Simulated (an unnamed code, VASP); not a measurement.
# Mo2CO2 in two plane-wave programs

Aim: how closely do two programs agree when they are given the same cell, functional and k mesh? Of the first pair: The structure shown is the start of the unnamed-code relaxation below; VASP solves that cell, so the two are compared at the walk's first step.

Calculated with the unnamed code; plane waves, with VASP 6.6.1 beside it; LDA.

## 1. Starting point

The cell holds 10 atoms: 2 C, 4 Mo and 4 O. Cell: a = 3.047 Å, b = 5.278 Å, c = 32.600 Å, α = 90.0°, β = 90.0°, γ = 90.0°. It derives from Mo2CO2. Vacuum lies along c.

## 2. The unnamed code: relaxation, LDA

The unnamed code runs on its default PAW (the set named soft_2) files.

The two programs are compared at the cell with which this relaxation starts, whose forces are those of its first step.

Input file input.yaml:

```yaml
crystal:
  lattice:
    - [3.0473603928, 0.0, 0.0]
    - [0.0, 5.2781830292, 0.0]
    - [0.0, 0.0, 32.6]
  atoms:
    - { symbol: C, position: [-0.0262522281, 0.0, 0.3067484663] }
    - { symbol: C, position: [0.5262522281, 0.5, 0.3067484663] }
    - { symbol: Mo, position: [0.024544292, 0.3333333333, 0.3407459856] }
    - { symbol: Mo, position: [0.475455708, 0.8333333333, 0.3407459856] }
    - { symbol: Mo, position: [0.475455708, 0.1666666667, 0.2727509469] }
    - { symbol: Mo, position: [1.024544292, 0.6666666667, 0.2727509469] }
    - { symbol: O, position: [0.5108212546, 0.1666666667, 0.3742147815] }
    - { symbol: O, position: [0.9891787454, 0.6666666667, 0.3742147815] }
    - { symbol: O, position: [-0.0108212546, 0.3333333333, 0.239282151] }
    - { symbol: O, position: [0.5108212546, 0.8333333333, 0.239282151] }
  periodic: [true, true, false]
kpoints:
  mp_grid: { grid: [12, 8, 1] }
hamiltonian:
  xc: lda
scf:
  occupations: { method: methfessel_paxton, width: 0.15 }
output:
  forces: true
  stress: true
  eigenvalues: true
  write_density: true
  write_potential: true
  elf: true
  volumetric_format: npy
relax:
  adjacent_minimum: "off"
  f_tol: 0.002
  max_steps: 120
  cell: { stress_2d_tol: 0.005 }
```

The run is started by

```sh
$ dft run input.yaml --threads 8 --pin off --max-ram 14336MiB --backend cpu --events-out ev --progress --plain --runs-dir out
```

Numbers of over 12 decimals in the logs are rounded to 6 here.

Log:

```text
Engine: dft, aarch64-unknown-linux-gnu
Pseudopotentials: kind: paw
Pseudopotential: C, paw, valence charge 4, recommended cutoff 420 eV (normal), C.paw
Pseudopotential: Mo, paw, valence charge 14, recommended cutoff 420 eV (normal), Mo.paw
Pseudopotential: O, paw, valence charge 6, recommended cutoff 420 eV (normal), O.paw
Functional definition: SPW92
  exchange = slater_x
  correlation = pw_c
Crystal: 10 atoms, lattice volume = 524.356 Å³
Basis set: ecut = 420 eV, 10235 PW (Γ)
Bands: 54, of which v1, the nominal top of the filled ones, is band 44 counted from 1 (43 counted from 0)
Symmetry: 4 space group operations
Space group: P2/c (ITA 13), of the structure as read, at distance tolerance 8.1e-5 Å
k-points: 35 of 96
Non-local potential: C, projectors of the file, l = 0: 2, l = 1: 2, l = 2: 1
Non-local potential: Mo, projectors of the file, l = 0: 3, l = 1: 2, l = 2: 2, l = 3: 1
Non-local potential: O, projectors of the file, l = 0: 2, l = 1: 2, l = 2: 1
PAW form: soft (Blöchl's): semilocal exchange-correlation on the pseudo side does not see the compensation charge
PAW frozen core: C, regenerated for the run's functional, and the local potential with it (the file was generated under x = pbe(κ = 0.804, μ = 0.219515), c = pbe(β = 0.066725))
PAW frozen core: Mo, regenerated for the run's functional, and the local potential with it (the file was generated under x = pbe(κ = 0.804, μ = 0.219515), c = pbe(β = 0.066725))
PAW frozen core: O, regenerated for the run's functional, and the local potential with it (the file was generated under x = pbe(κ = 0.804, μ = 0.219515), c = pbe(β = 0.066725))
PAW one-centre angular grid: C, 110 points (default); XC on 64 Gauss nodes
PAW one-centre angular grid: Mo, 590 points (default); XC on 64 Gauss nodes
PAW one-centre angular grid: O, 110 points (default); XC on 64 Gauss nodes
Initial density: superposition of atomic densities (neutral atoms: chi_scale 0, normalization atom), corrected by the library's trained network
Initial wavefunctions: pseudopotential atomic-orbital guess
Functional: x = slater, c = lda
SCF iter   1: F=—  HF=-22077.900037 eV  |F-HF|=—  |Δ(HF+E_count)|=         —  Δρ=5.77e-3  dr2=9.92e-2  ethr=1.77e-3  ⟨swp⟩=11.9  Hψ=13331  notcnv=0
preconditioner: auto → LDOS  [metal: Δε(μ)=0.012 eV  Ē_g=8.736 eV  σ=0.150 eV  W_gap=0.07  n_scr=54 (ndim 8)  ℏωp=12.1 eV  f_vac=0.782  D(μ)=4.05/eV (n_scr^D=12)  β→1.0]
SCF iter   2: F=—  HF=-22077.886440 eV  |F-HF|=—  |Δ(HF+E_count)|=   1.36e-2  S|Δr|=    0.00e0  Δρ=2.80e-3  dr2=3.01e-2  ethr=1.13e-4  ⟨swp⟩=3.3  Hψ=5302  notcnv=0  defer=54
SCF iter   3: F=—  HF=-22077.877394 eV  |F-HF|=—  |Δ(HF+E_count)|=   9.05e-3  S|Δr|=    0.00e0  Δρ=5.68e-4  dr2=2.05e-3  ethr=3.42e-5  ⟨swp⟩=3.7  Hψ=4635  notcnv=0  defer=54
SCF iter   4: F=—  HF=-22077.877269 eV  |F-HF|=—  |Δ(HF+E_count)|=   1.25e-4  S|Δr|=    0.00e0  Δρ=1.17e-4  dr2=5.42e-5  ethr=2.33e-6  ⟨swp⟩=3.3  Hψ=3689  notcnv=0  defer=54
SCF iter   5: F=—  HF=-22077.877262 eV  |F-HF|=—  |Δ(HF+E_count)|=   6.22e-6  S|Δr|=    0.00e0  Δρ=2.84e-5  dr2=3.34e-6  ethr=6.16e-8  ⟨swp⟩=3.6  Hψ=4641  notcnv=0  defer=54
SCF iter   6: F=—  HF=-22077.877263 eV  |F-HF|=—  |Δ(HF+E_count)|=   2.49e-7  S|Δr|=    0.00e0  Δρ=7.42e-6  dr2=2.63e-7  ethr=3.79e-9  ⟨swp⟩=3.4  Hψ=4585  notcnv=0  defer=53
SCF iter   7: F=-22077.877263 eV  HF=-22077.877263 eV  |F-HF|=3.33e-8  |Δ(HF+E_count)|=   2.86e-7  S|Δr|=    0.00e0  Δρ=1.86e-6  dr2=9.63e-9  ethr=1.14e-10  ⟨swp⟩=27.4  Hψ=25404  notcnv=0
SCF 1 converged in 7 iterations: F = -22077.877263 eV  dr2 = 9.63e-9
  greatest PAW one-centre occupation: 0.999 electrons in one spin orbital (limit 2), on the Mo atom at site 5 (counted from 0), in its partial waves of l = 0
relax step   1: F+E_penalty+E_count = -22077.87726301 eV  Δ(F+E_penalty+E_count) = +0.000e0 eV  max|allowed force component| = 1.430e-1 eV/Å  Δτ_max = 0.0000 Å  P = +0.119 N/m  Ω = 524.356 Å³  fix = [c, alpha, beta]  reactions: c +0.000 N/m; alpha +0.000 N/m/rad  (7 SCF iters, dr2 threshold 1.00e-7 eV, accepted)
Crystal: 10 atoms, lattice volume = 524.971 Å³
Basis set: ecut = 420 eV, 10243 PW (Γ)
Initial density: handed on by an earlier stage of this run
Initial wavefunctions: those handed on with the density
iter 1 solved again at ethr=4.88e-6 eV; its pass at ethr=3.10e-3 eV (dr2=4.30e-3 eV) is discarded
SCF iter   1: F=—  HF=-22077.892192 eV  |F-HF|=—  |Δ(HF+E_count)|=         —  Δρ=1.02e-3  dr2=4.17e-3  ethr=4.88e-6  ⟨swp⟩=5.8  Hψ=14531  notcnv=0
preconditioner: auto → LDOS  [metal: Δε(μ)=0.024 eV  Ē_g=8.706 eV  σ=0.150 eV  W_gap=0.13  n_scr=54 (ndim 8)  ℏωp=12.1 eV  f_vac=0.780  D(μ)=4.19/eV (n_scr^D=14)  β→1.0]
SCF iter   2: F=—  HF=-22077.891327 eV  |F-HF|=—  |Δ(HF+E_count)|=   8.65e-4  S|Δr|=    0.00e0  Δρ=4.87e-4  dr2=1.70e-3  ethr=4.74e-6  ⟨swp⟩=3.4  Hψ=4481  notcnv=0
[...]
SCF 20 converged in 7 iterations: F = -22077.955567 eV  dr2 = 9.98e-14
relax step  20: F+E_penalty+E_count = -22077.95556730 eV  Δ(F+E_penalty+E_count) = -2.609e-7 eV  max|allowed force component| = 5.162e-4 eV/Å  Δτ_max = 0.0000 Å  P = -0.001 N/m  Ω = 524.124 Å³  fix = [c, alpha, beta]  reactions: c +0.000 N/m; alpha +0.000 N/m/rad  stress off target by 1.78e-3 N/m on what of the cell is left free  SCF on the basis re-selected at this cell (its energy is not comparable with the rows above)  (7 SCF iters)
basis re-selected at this cell: Δ(F+E_penalty+E_count) = -2.609e-7 eV, ΔP = +0.000 N/m vs the last step (what re-selecting the basis moved, of the pressure what is left beyond the Pulay correction that the steps carried, after the strain that the cell walked since its last selection, with what the two solves' SCF thresholds leave and, on support functions, any second-order correction that the steps lacked; it is no m [...]
WARN: The output density's exchange-correlation potential varies sharply where the density is thin. Do not read a vacuum level from v_tot or v_xc, or from such a field of the output density. On a cell that repeats whose density bears no net charge and no dipole along the vacuum's axis use v_es (v_loc + v_h of the components); under efield.dipole_correction with no amplitude use v_es + v_field, which holds any externa [...]
SCF converged after 7 iterations
Stability not checked: this state was not tested for a lower state beside it, because cold or Methfessel-Paxton smearing, or corrected tetrahedra, fill the levels in a way that the test cannot read (fill_not_monotonic; see scf.lower_state_search)
Free energy (F): -22077.955567 eV
Harris-Foulkes:  -22077.955567 eV  (|F-HF|=2.00e-10)
Internal energy: -22077.957780 eV  (E = F + TS)
E sigma→0 (E₀):  -22077.956121 eV
Entropy (-TS):   0.002213 eV (0.221 meV/atom)
Fermi energy:    -6.396374 eV
Step filling:    the computed levels leave a gap of 0.0026 eV = 0.0 smearing widths at the electron count; against every level under it full and every level over it empty, smearing changes F+E_penalty+E_count by -0.097 meV and its σ→0 estimate by -0.650 meV
--- Per-component energies (eV) ---
  E_band       = -2327.712516
  E_kinetic    = 2649.085117
  E_local      = -283313.565608  (includes V_loc(G=0)·N_el)
  E_nonlocal   = 841.395621
  E_hartree    = 139825.810057
  E_xc         = -1117.823519
  E_vxc        = -1409.761051  (∫ρ·V_xc dr)
  E_paw        = -13125.724622  (= ΣΔE_a)
  E_vpaw       = -746.496716  (= ΣTr[D̂ρ^β])
  E_aug_tail   = 0.010015  (compensation charges beyond the density's cutoff)
  E_ewald      = 132160.450544
  E_core_change = 2.404616  (= ΣΔE_core)
  E_smearing   = 0.002213  (= −TS)
  E_closure    = -0.000000  (closes the sum)
  Σ components = -22077.955567   (vs F -22077.955567, Δ=0.00e0)
--- Forces (eV/Å), atoms counted from 1 ---
  atom   1  C      0.00003296     0.00000000    -0.00000000
  atom   2  C     -0.00003296     0.00000000     0.00000000
  atom   3  Mo     0.00045594     0.00010398    -0.00051617
  atom   4  Mo    -0.00045594     0.00010398    -0.00051617
  atom   5  Mo    -0.00045594    -0.00010398     0.00051617
  atom   6  Mo     0.00045594    -0.00010398     0.00051617
  atom   7  O      0.00007514    -0.00008310     0.00027952
  atom   8  O     -0.00007514    -0.00008310     0.00027952
  atom   9  O     -0.00007514     0.00008310    -0.00027952
  atom  10  O      0.00007514     0.00008310    -0.00027952
  max |Σ_I F_I| component: 5.42e-20 eV/Å
--- 2D stress c σ (N/m, compression-positive) ---
       -0.000378      -0.000000      -0.000000
       -0.000000      -0.001778      -0.000000
       -0.000000      -0.000000      -0.000000
  P = ½ c Tr σ = -0.0011 N/m
--- Band table (eV; the first three rows and the last of 35) ---
  k-point 0: bands = [... 40 lower, -8.5399, -8.4713, -8.2884, -7.3485, -6.5419, -6.0333, -5.7885, -5.3545, ... 6 higher]
  k-point 1: bands = [... 40 lower, -8.6098, -8.0915, -8.0350, -7.3932, -6.5587, -5.8932, -5.7184, -5.4595, ... 6 higher]
  k-point 2: bands = [... 40 lower, -8.5469, -8.0674, -7.7138, -7.4011, -6.4467, -5.6827, -5.5889, -5.5697, ... 6 higher]
  k-point 34: bands = [... 40 lower, -8.5204, -8.5204, -6.2209, -6.2209, -5.7966, -5.7966, -5.2392, -5.2392, ... 6 higher]
--- Relaxed structure (17 steps of the walk, 16 accepted, 3 SCFs on fresh bases) ---
  F+E_penalty+E_count = -22077.95556730 eV   max|allowed force component| = 5.162e-4 eV/Å   (the final SCF, on the basis selected at the relaxed cell)
  cell:  # Å, volume = 524.1237 Å³
    - [3.145870, 0.0, 0.0]
    - [0.0, 5.110642, 0]
    - [0.0, 0, 32.6]
  atoms:
    - { symbol: C, position: [-0.041809, 0, 0.306748] }
    - { symbol: C, position: [0.541809, 0.5, 0.306748] }
    - { symbol: Mo, position: [0.046320, 0.339627, 0.341336] }
    - { symbol: Mo, position: [0.453680, 0.839627, 0.341336] }
    - { symbol: Mo, position: [0.453680, 0.160373, 0.272161] }
    - { symbol: Mo, position: [1.046320, 0.660373, 0.272161] }
    - { symbol: O, position: [0.526449, 0.171347, 0.374090] }
    - { symbol: O, position: [0.973551, 0.671347, 0.374090] }
    - { symbol: O, position: [-0.026449, 0.328653, 0.239407] }
    - { symbol: O, position: [0.526449, 0.828653, 0.239407] }
```

Wall time 4 min (8 threads of Arm Neoverse V2, shared host).

In the SCF lines HF is the Harris–Foulkes energy and dr2 the Hartree energy of the density residual, in eV; the loop may stop once dr2 is under the threshold and the program's other checks hold. Hψ counts applications of the Hamiltonian.

(Continued in part 2 of 2.)

[Lines on the potential files, build, host, timing and source positions are cut from VASP's logs without a mark.]

[Logs are printed without paths, hosts, clocks, repeated set-up lines and the standing remarks that a program may print on its own settings, such as how far it seeks lower states.]

[Hosts, paths, dates, database ids (printed as entryN), source tags and the programs' standing remarks are cut or masked in the printed files.]

[VASP runs that did not converge can be left out without a line of their own.]
